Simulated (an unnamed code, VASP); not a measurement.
**Cross-check of TaSb between VASP and the unnamed code**

Aim: how closely do two programs agree when they are given the same cell, functional and k mesh? The cell is generated by rule, not measured, and may not be a known phase. Of the first pair: The two relaxations start from unlike cells of this crystal (the structure described is the unnamed code's start), so only their ends are compared.

Calculated with the unnamed code; plane waves, with VASP 6.6.1 beside it; PBE.

### Step 1. The starting structure

Symmetry: P-6m2, No. 187, hexagonal system. The conventional cell has a = 3.239 Å, b = 3.239 Å, c = 3.178 Å, α = 90.00°, β = 90.00°, γ = 120.00°. Nearest to Ta lie 6 Sb at 2.45 Å. Sb has 6 Ta at 2.45 Å nearest. Farther neighbours are not listed.

Coordinates:

```cif
data_structure
_symmetry_space_group_name_H-M 'P 1'
_symmetry_Int_Tables_number 1
_cell_length_a 3.2390
_cell_length_b 3.2390
_cell_length_c 3.1784
_cell_angle_alpha 90.000
_cell_angle_beta 90.000
_cell_angle_gamma 120.000
_cell_volume 28.88
loop_
_atom_site_label
_atom_site_type_symbol
_atom_site_fract_x
_atom_site_fract_y
_atom_site_fract_z
_atom_site_occupancy
Ta1 Ta 0.33333 0.66667 0.50000 1
Sb2 Sb 0.00000 0.00000 0.00000 1
```

### Step 2. VASP: relaxation of cell and atoms, PBE, pair 1

The relaxed volume is the usual yardstick between codes: in a stiff, nearly cubic crystal its relative difference is about their pressure difference at one cell divided by the bulk modulus.

Lines of VASP's logs that name or quote its potential files are left out.

File INCAR:

```
SYSTEM = TaSb
PREC = Accurate
ENCUT = 500
EDIFF = 1E-07
NELM = 120
ISMEAR = 0
SIGMA = 0.1
LREAL = .FALSE.
ALGO = Normal
GGA = PE
NBANDS = 14
LASPH = .TRUE.
LORBIT = 11
LWAVE = .FALSE.
LCHARG = .FALSE.
ISIF = 3
IBRION = 2
NSW = 80
EDIFFG = -0.005
GGA_COMPAT = .FALSE.
NELMIN = 4
KPAR = 2
```

File POSCAR:

```
TaSb
1.0
    3.6002394273      0.0000000000      0.0000000000
   -1.8001197137      3.1178987840      0.0000000000
    0.0000000000      0.0000000000      3.7948526369
Ta Sb
1 1
Direct
    0.3333333927      0.6666667855      0.5000000000
    0.0000000594      0.0000001188      0.0000000000
```

File KPOINTS:

```
Automatic mesh
0
Gamma
9 9 6
0 0 0
```

Potentials, in the order of the species: Ta_pv and Sb (PBE family, release 64).

Run with:

```
$ mpirun -np 2 vasp_std
```

Numbers of over 12 decimals in the logs are rounded to 6 here.

Log:

```text
[banner, memory and clock lines left out]
running    2 mpi-ranks, on    1 nodes
 distrk:  each k-point on    1 cores,    2 groups
 distr:  one band on    1 cores,    1 groups

 POSCAR found type information on POSCAR TaSb
 POSCAR found :  2 types and       2 ions
 LDA part: xc-table for (Slater+PW92), standard interpolation
 POSCAR, INCAR and KPOINTS ok, starting setup
 FFT: planning ... GRIDC
 FFT: planning ... GRID_SOFT
 FFT: planning ... GRID
 WAVECAR not read
 entering main loop
       N       E                     dE             d eps       ncg     rms          rms(c)
DAV:   1     0.874205299358E+02    0.87421E+02   -0.78399E+03  1352   0.100E+03
DAV:   2    -0.139540258911E+02   -0.10137E+03   -0.96785E+02  1752   0.256E+02
DAV:   3    -0.165402686516E+02   -0.25862E+01   -0.25487E+01  1602   0.390E+01
DAV:   4    -0.165651468677E+02   -0.24878E-01   -0.24870E-01  1548   0.442E+00
DAV:   5    -0.165656063062E+02   -0.45944E-03   -0.45943E-03  1638   0.600E-01    0.120E+01
DAV:   6    -0.158525560620E+02    0.71305E+00   -0.13129E+00  1476   0.995E+00    0.483E+00
DAV:   7    -0.158154002727E+02    0.37156E-01   -0.12632E-01  1656   0.273E+00    0.219E+00
DAV:   8    -0.158065428330E+02    0.88574E-02   -0.15820E-02  1392   0.799E-01    0.145E-01
DAV:   9    -0.158063970480E+02    0.14578E-03   -0.10759E-03  1554   0.225E-01    0.757E-02
DAV:  10    -0.158064155352E+02   -0.18487E-04   -0.11352E-04  1622   0.100E-01    0.210E-02
DAV:  11    -0.158064154185E+02    0.11677E-06   -0.48627E-06  1524   0.190E-02    0.876E-03
DAV:  12    -0.158064141678E+02    0.12507E-05   -0.81446E-07  1608   0.767E-03    0.137E-03
DAV:  13    -0.158064138617E+02    0.30606E-06   -0.33892E-08   774   0.153E-03    0.377E-04
DAV:  14    -0.158064137446E+02    0.11715E-06   -0.68300E-09   744   0.783E-04    0.139E-04
DAV:  15    -0.158064137671E+02   -0.22543E-07   -0.81019E-10   696   0.276E-04
   1 F= -.15806414E+02 E0= -.15804842E+02  d E =-.158064E+02
 curvature:   0.00 expect dE= 0.000E+00 dE for cont linesearch  0.000E+00
 trial: gam= 0.00000 g(F)=  0.524E-42 g(S)=  0.179E-04 ort = 0.000E+00 (trialstep = 0.100E+01)
 search vector abs. value=  0.179E-04
 bond charge predicted
       N       E                     dE             d eps       ncg     rms          rms(c)
DAV:   1    -0.158064811204E+02   -0.67376E-04   -0.22100E-03  1434   0.477E-01    0.656E-02
DAV:   2    -0.158064211769E+02    0.59944E-04   -0.11195E-04  1422   0.108E-01    0.206E-02
DAV:   3    -0.158064117225E+02    0.94544E-05   -0.13441E-05  1584   0.306E-02    0.748E-03
DAV:   4    -0.158064093391E+02    0.23834E-05   -0.35510E-06  1566   0.152E-02    0.311E-03
DAV:   5    -0.158064091018E+02    0.23731E-06   -0.13581E-07  1222   0.331E-03    0.190E-03
DAV:   6    -0.158064089272E+02    0.17460E-06   -0.21965E-08   714   0.127E-03    0.102E-04
DAV:   7    -0.158064089395E+02   -0.12287E-07   -0.33902E-09   690   0.517E-04
   2 F= -.15806409E+02 E0= -.15804850E+02  d E =0.482758E-05
 trial-energy change:    0.000005  1 .order    0.000003   -0.000018    0.000023
 step:   0.3632(harm=  0.4334)  dis= 0.00000  next Energy=   -15.806417 (dE=-0.314E-05)
 bond charge predicted
       N       E                     dE             d eps       ncg     rms          rms(c)
DAV:   1    -0.158064436246E+02   -0.34697E-04   -0.89544E-04  1416   0.303E-01    0.418E-02
DAV:   2    -0.158064202112E+02    0.23413E-04   -0.45223E-05  1416   0.686E-02    0.131E-02
DAV:   3    -0.158064168337E+02    0.33775E-05   -0.54696E-06  1602   0.196E-02    0.475E-03
DAV:   4    -0.158064165119E+02    0.32180E-06   -0.14276E-06  1548   0.965E-03    0.197E-03
DAV:   5    -0.158064166867E+02   -0.17476E-06   -0.51036E-08   832   0.211E-03    0.114E-03
DAV:   6    -0.158064168041E+02   -0.11746E-06   -0.11117E-08   684   0.100E-03    0.119E-04
DAV:   7    -0.158064168008E+02    0.33788E-08   -0.22589E-09   672   0.438E-04
   3 F= -.15806417E+02 E0= -.15804849E+02  d E =-.303367E-05
 curvature:  -0.21 expect dE=-0.516E-06 dE for cont linesearch -0.983E-07
 trial: gam=-0.02505 g(F)=  0.118E-41 g(S)=  0.242E-05 ort = 0.287E-05 (trialstep = 0.873E+00)
 search vector abs. value=  0.229E-05
 reached required accuracy - stopping structural energy minimisation
```

Hardware: 2 MPI ranks of Intel Xeon Platinum 8488C (Sapphire Rapids), shared host.

From OUTCAR (step 2):

```text
ion  position               nearest neighbor table
   1  0.333  0.667  0.500-   2 2.81   2 2.81   2 2.81   2 2.81   2 2.81   2 2.81
   2  0.000  0.000  0.000-   1 2.81   1 2.81   1 2.81   1 2.81   1 2.81   1 2.81

  LATTYP: Found a hexagonal cell.
 ALAT       =     3.6002394273
 C/A-ratio  =     1.0540556298

 Subroutine GETGRP returns: Found 12 space group operations
 (whereof 12 operations were pure point group operations)

The static configuration has the point symmetry D_3h.

 Found     48 irreducible k-points:

   k-points           NKPTS =     48   k-points in BZ     NKDIM =     48   number of bands    NBANDS=     14

   dimension x,y,z NGX =    28 NGY =   28 NGZ =   28
   dimension x,y,z NGXF=    56 NGYF=   56 NGZF=   56

   ENCUT  =  500.0 eV  36.75 Ry    6.06 a.u.   6.56  6.56  6.92*2*pi/ulx,y,z

   NELECT =      16.0000    total number of electrons

 k-points in reciprocal lattice and weights: Automatic mesh
   0.00000000  0.00000000  0.00000000       0.002
   0.11111111  0.00000000  0.00000000       0.012
   0.22222222  0.00000000  0.00000000       0.012
   0.33333333  0.00000000  0.00000000       0.012
   0.44444444  0.00000000  0.00000000       0.012
   0.11111111  0.11111111  0.00000000       0.012
   0.22222222  0.11111111  0.00000000       0.025
   0.33333333  0.11111111  0.00000000       0.025
   0.44444444  0.11111111  0.00000000       0.012
[...]
0.33333333  0.22222222  0.50000000       0.025
   0.33333333  0.33333333  0.50000000       0.004

 average (electrostatic) potential at core
       1 -35.2865       2 -84.4068

 E-fermi :   8.0704

 k-point     1 :       0.0000    0.0000    0.0000
  band No.  band energies     occupation
    ...
      4      -4.3015      2.00000
      5       5.4810      2.00000
      6       6.5152      2.00000
      7       6.5152      2.00000
      8       7.1837      2.00000
      9       9.1402      0.00000
     10       9.1402      0.00000
     11      12.7449      0.00000
     12      12.8200      0.00000
     13      12.8200      0.00000
    ...

 k-point     2 :       0.1111    0.0000    0.0000
  band No.  band energies     occupation
    ...
      4      -4.1006      2.00000
      5       5.5238      2.00000
      6       6.1033      2.00000
      7       6.6580      2.00000
      8       6.7314      2.00000
      9       9.0946      0.00000
     10       9.7996      0.00000
     11      11.2979      0.00000
     12      12.3411      0.00000
     13      13.8663      0.00000
    ...

 k-point     3 :       0.2222    0.0000    0.0000
  band No.  band energies     occupation
    ...
      4      -3.5227      2.00000
      5       4.6265      2.00000
      6       6.0673      2.00000
      7       6.0981      2.00000
      8       7.0386      2.00000
      9       8.9827      0.00000
     10      10.0323      0.00000
     11      11.0032      0.00000
     12      11.5057      0.00000
     13      13.9270      0.00000
    ...

  Total       -0.0050803     -0.0050803      0.0069801      0.0000000     -0.0000000      0.0000000
  in kB       -0.1910152     -0.1910152      0.2624442      0.0000000     -0.0000000      0.0000000
  external PRESSURE =      -0.0398621 kB  Pullay stress =       0.0000000 kB

  energy-cutoff  :      500.00
  volume of cell :       42.61
      direct lattice vectors                 reciprocal lattice vectors
     3.600430084 -0.000000000 -0.000000000     0.277744596  0.160355918 -0.000000000
    -1.800215042  3.118063897 -0.000000000     0.000000000  0.320711837 -0.000000000
     0.000000000  0.000000000  3.795711411     0.000000000  0.000000000  0.263455224

 POSITION                                       TOTAL-FORCE (eV/Angst)
 -----------------------------------------------------------------------------------
     -0.00000      2.07871      1.89786         0.000000     -0.000000      0.000000
     -0.00000      0.00000     -0.00000        -0.000000      0.000000     -0.000000
 -----------------------------------------------------------------------------------
    total drift:                                0.000000     -0.000167     -0.000000

  FREE ENERGIE OF THE ION-ELECTRON SYSTEM (eV)
  ---------------------------------------------------
  free  energy   TOTEN  =       -15.8064168008 eV

  energy  without entropy=      -15.8032815843  energy(sigma->0) =      -15.80484919

 reached required accuracy - stopping structural energy minimisation

 total charge
# of ion       s       p       d       tot
------------------------------------------
    1        0.265   6.116   2.368   8.749
    2        1.094   1.423   0.072   2.588
--------------------------------------------------
tot          1.359   7.539   2.440  11.338

[... 3 further parts left out ...]
```

CONTCAR:

```
TaSb
   1.00000000000000
     3.6004300839415020   -0.0000000000000031   -0.0000000000000000
    -1.8002150420207563    3.1180638974918047   -0.0000000000000000
     0.0000000000000000    0.0000000000000000    3.7957114105925540
  Ta              Sb
     1     1
Direct
     0.3333333926999984    0.6666667854999986    0.5000000000000000
     0.0000000594000014    0.0000001188000027    0.0000000000000000
```

The run keeps the 12 symmetry operations of its start, so it cannot find a distortion of lower symmetry.

### Step 3. The unnamed code: relaxation of cell and atoms, PBE, pair 1

The unnamed code runs on its default PAW (the set named soft_2) files.

Its own start cell and the same functional, mesh and smearing now go to the unnamed code, which takes its cutoff from its data sets.

File input.yaml:

```yaml
crystal:
  lattice:
    - [3.239, 0.0, 0.0]
    - [-1.6195, 2.80506, 0.0]
    - [0.0, 0.0, 3.17837]
  atoms:
    - { symbol: Ta, position: [0.3333333333, 0.6666666667, 0.5] }
    - { symbol: Sb, position: [0.0, 0.0, 0.0] }
kpoints:
  mp_grid: { grid: [9, 9, 6] }
hamiltonian:
  xc: pbe
scf:
  occupations: { method: gaussian, width: 0.1 }
output:
  forces: true
  stress: true
  eigenvalues: true
relax:
  adjacent_minimum: "off"
  f_tol: 0.05
  max_steps: 80
  cell: { stress_tol: 0.5 }
```

Run with:

```
$ dft run input.yaml --threads 4 --pin off --max-ram 8192MiB --backend cpu --events-out ev --progress --plain --runs-dir out
```

Log:

```text
The last accepted step is kept in <dir> (removed where the run ends without a failure and the disk answers)
Engine: dft, aarch64-unknown-linux-gnu
Pseudopotentials: kind: paw
Pseudopotential: Ta, paw, valence charge 13, recommended cutoff 420 eV (normal), Ta.paw
Pseudopotential: Sb, paw, valence charge 15, recommended cutoff 420 eV (normal), Sb.paw
Functional definition: PBE
  parameter kappa = 0.804
  parameter beta = 0.066725
  exchange = pbe_x(kappa = kappa, mu = beta*pi^2/3)
  correlation = pbe_c(beta = beta)
Crystal: 2 atoms, lattice volume = 28.877 Å³
Basis set: ecut = 420 eV, 575 PW (Γ), exchange–correlation on 48×48×48 points (8 copies of the dense FFT grid, shifted against one another)
Bands: 18, of which v1, the nominal top of the filled ones, is band 14 counted from 1 (13 counted from 0)
Symmetry: 12 space group operations
Space group: P-6m2 (ITA 187), of the structure as read, at distance tolerance 3.1e-5 Å
k-points: 48 of 486 (time reversal used)
Non-local potential: Ta, projectors of the file, l = 0: 3, l = 1: 2, l = 2: 2, l = 3: 1
Non-local potential: Sb, projectors of the file, l = 0: 2, l = 1: 2, l = 2: 2, l = 3: 2
PAW form: soft (Blöchl's): semilocal exchange-correlation on the pseudo side does not see the compensation charge
PAW one-centre angular grid: Ta, 590 points (default); XC on 64 Gauss nodes
PAW one-centre angular grid: Sb, 590 points (default); XC on 64 Gauss nodes
Initial density: superposition of atomic densities (neutral atoms: chi_scale 0, normalization atom), corrected by the library's trained network
Initial wavefunctions: pseudopotential atomic-orbital guess
Functional: x = pbe(κ = 0.804, μ = 0.219515), c = pbe(β = 0.066725)
SCF iter   1: F=—  HF=-16412.416440 eV  |F-HF|=—  |Δ(HF+E_count)|=         —  Δρ=9.51e-3  dr2=3.36e-2  ethr=1.77e-3  ⟨swp⟩=5.7  Hψ=4537  notcnv=0
preconditioner: auto → none  [metal: Δε(μ)=0.093 eV  Ē_g=25.760 eV  σ=0.100 eV  W_gap=0.42  n_scr=8 (ndim 8)  ℏωp=35.2 eV  f_vac=0.000  D(μ)=0.30/eV (n_scr^D=0)  sad-step TF]
SCF iter   2: F=—  HF=-16412.410386 eV  |F-HF|=—  |Δ(HF+E_count)|=   6.05e-3  Δρ=5.42e-3  dr2=1.09e-2  ethr=1.20e-4  ⟨swp⟩=1.0  Hψ=1248  notcnv=0
SCF iter   3: F=—  HF=-16412.407388 eV  |F-HF|=—  |Δ(HF+E_count)|=   3.00e-3  Δρ=4.67e-4  dr2=5.98e-5  ethr=3.90e-5  ⟨swp⟩=2.0  Hψ=1101  notcnv=0
SCF iter   4: F=—  HF=-16412.407387 eV  |F-HF|=—  |Δ(HF+E_count)|=   9.75e-7  Δρ=1.35e-4  dr2=4.76e-6  ethr=2.14e-7  ⟨swp⟩=2.7  Hψ=1701  notcnv=0
SCF iter   5: F=—  HF=-16412.407387 eV  |F-HF|=—  |Δ(HF+E_count)|=   1.86e-7  Δρ=3.77e-5  dr2=2.95e-7  ethr=1.70e-8  ⟨swp⟩=2.0  Hψ=1103  notcnv=0
SCF iter   6: F=-16412.407387 eV  HF=-16412.407387 eV  |F-HF|=1.48e-9  |Δ(HF+E_count)|=   1.57e-8  Δρ=6.20e-6  dr2=5.94e-9  ethr=3.57e-10  ⟨swp⟩=6.4  Hψ=4078  notcnv=0
SCF 1 converged in 6 iterations: F = -16412.407387 eV  dr2 = 5.94e-9
  greatest PAW one-centre occupation: 1.000 electrons in one spin orbital (limit 2), on the Ta atom at site 0 (counted from 0), in its partial waves of l = 0
relax step   1: F+E_penalty+E_count = -16412.40738682 eV  Δ(F+E_penalty+E_count) = +0.000e0 eV  max|allowed force component| = 5.551e-17 eV/Å  Δτ_max = 0.0000 Å  P = +132.398 GPa  Ω = 28.877 Å³  (6 SCF iters, dr2 threshold 1.00e-7 eV, accepted)
[...]
relax step   7: F+E_penalty+E_count = -16416.59638489 eV  Δ(F+E_penalty+E_count) = -3.371e-2 eV  max|allowed force component| = 1.388e-17 eV/Å  Δτ_max = 0.0000 Å  P = +1.330 GPa  Ω = 42.333 Å³  stress off target by 2.33e0 GPa  SCF on the basis re-selected at this cell (its energy is not comparable with the rows above)  (6 SCF iters)
[...]
relax step   8: F+E_penalty+E_count = -16416.59935666 eV  Δ(F+E_penalty+E_count) = -2.972e-3 eV  max|allowed force component| = 4.626e-17 eV/Å  Δτ_max = 0.0000 Å  P = +0.090 GPa  Ω = 42.544 Å³  energy of the carried Pulay correction = -7.585e-5 eV  (6 SCF iters, dr2 threshold 2.00e-7 eV, accepted)
[...]
relax step   9: F+E_penalty+E_count = -16416.59943714 eV  Δ(F+E_penalty+E_count) = -8.048e-5 eV  max|allowed force component| = 3.701e-17 eV/Å  Δτ_max = 0.0000 Å  P = +0.088 GPa  Ω = 42.544 Å³  stress off target by 1.36e-1 GPa  SCF on the basis re-selected at this cell (its energy is not comparable with the rows above)  (7 SCF iters)
basis re-selected at this cell: Δ(F+E_penalty+E_count) = -8.048e-5 eV, ΔP = -0.002 GPa vs the last step (what re-selecting the basis moved, of the pressure what is left beyond the Pulay correction that the steps carried, after the strain that the cell walked since its last selection, with what the two solves' SCF thresholds leave and, on support functions, any second-order correction that the steps lacked; it is no m [...]
SCF converged after 7 iterations
Free energy (F): -16416.599437 eV
Harris-Foulkes:  -16416.599437 eV  (|F-HF|=3.64e-12)
Internal energy: -16416.596437 eV  (E = F + TS)
E sigma→0 (E₀):  -16416.597937 eV
Entropy (-TS):   -0.003000 eV (-1.500 meV/atom)
Fermi energy:    15.645427 eV
--- Per-component energies (eV) ---
  E_band       = -239.066113
  E_kinetic    = 574.779777
  E_local      = -1985.111993  (includes V_loc(G=0)·N_el)
  E_nonlocal   = 378.925987
  E_hartree    = 852.996964
  E_xc         = -357.357446
  E_vxc        = -301.135958  (∫ρ·V_xc dr)
  E_paw        = -12974.811355  (= ΣΔE_a)
  E_vpaw       = -612.518006  (= ΣTr[D̂ρ^β])
  E_aug_tail   = 0.000151  (compensation charges beyond the density's cutoff)
  E_ewald      = -2906.018523
  E_smearing   = -0.003000  (= −TS)
  E_closure    = 0.000000  (closes the sum)
  Σ components = -16416.599437   (vs F -16416.599437, Δ=0.00e0)
--- Forces (eV/Å), atoms counted from 1 ---
  atom   1  Ta     0.00000000     0.00000000     0.00000000
  atom   2  Sb    -0.00000000     0.00000000     0.00000000
  max |Σ_I F_I| component: 2.22e-16 eV/Å
--- Stress (GPa, compression-positive) ---
        0.136347      -0.000000      -0.000000
       -0.000000       0.136347      -0.000000
       -0.000000      -0.000000      -0.008716
  P = ⅓ Tr σ = 0.0880 GPa (0.880 kbar)
--- Band table (eV; the first three rows and the last of 48) ---
  k-point 0: bands = [... 10 lower, 13.0523, 14.0962, 14.0962, 14.7187, 16.7242, 16.7242, 20.3087, 20.3928]
  k-point 1: bands = [... 10 lower, 11.7110, 14.2670, 14.2670, 15.2124, 16.2859, 16.2859, 20.6506, 20.6506]
  k-point 2: bands = [... 10 lower, 9.5867, 14.6542, 14.6542, 15.6704, 15.6704, 16.1151, 20.2478, 20.2478]
  k-point 47: bands = [... 10 lower, 10.6728, 11.3228, 12.6288, 14.8827, 16.9622, 17.7126, 19.2160, 19.9483]
--- Relaxed structure (7 steps of the walk, 7 accepted, 2 SCFs on fresh bases) ---
  F+E_penalty+E_count = -16416.59943714 eV   max|allowed force component| = 3.701e-17 eV/Å   (the final SCF, on the basis selected at the relaxed cell)
  cell:  # Å, volume = 42.5439 Å³
    - [3.595794, 0, 0.0]
    - [-1.797897, 3.114049, 0.0]
    - [0.0, 0.0, 3.799415]
  atoms:
    - { symbol: Ta, position: [0.333333, 0.666667, 0.5] }
    - { symbol: Sb, position: [0.0, -2.775557561562891e-17, 0.0] }
```

The job ended after 8.4 s (4 threads of Arm Neoverse V1, shared host; peak memory 0.38 GiB).

### Step 4. Side by side

Known differences besides the potentials themselves: the data sets hold 28 valence electrons in the unnamed code (on its default PAW (the set named soft_2) files) and 16 in VASP; the cutoff is 420 eV in the unnamed code and 500 eV in VASP; the unnamed code adds a Pulay correction to the stress that steers its cell, VASP none. Total energies have different zeros and are not compared.

Both answers:

| quantity | unnamed code | VASP | difference |
| --- | --- | --- | --- |
| volume (Å³) | 42.54 | 42.61 | -0.16 % |
| edge a after relaxation, in the typed setting (Å) | 3.596 | 3.600 | -0.13 % |
| edge c after relaxation, in the typed setting (Å) | 3.799 | 3.796 | +0.10 % |

(Continued in part 2 of 2.)

[Lines on the potential files, build, host, timing and source positions are cut from VASP's logs without a mark.]

[Logs are printed without paths, hosts, clocks, repeated set-up lines and the standing remarks that a program may print on its own settings, such as how far it seeks lower states.]

[Hosts, paths, dates, database ids (printed as entryN), source tags and the programs' standing remarks are cut or masked in the printed files.]

[VASP runs that did not converge can be left out without a line of their own.]
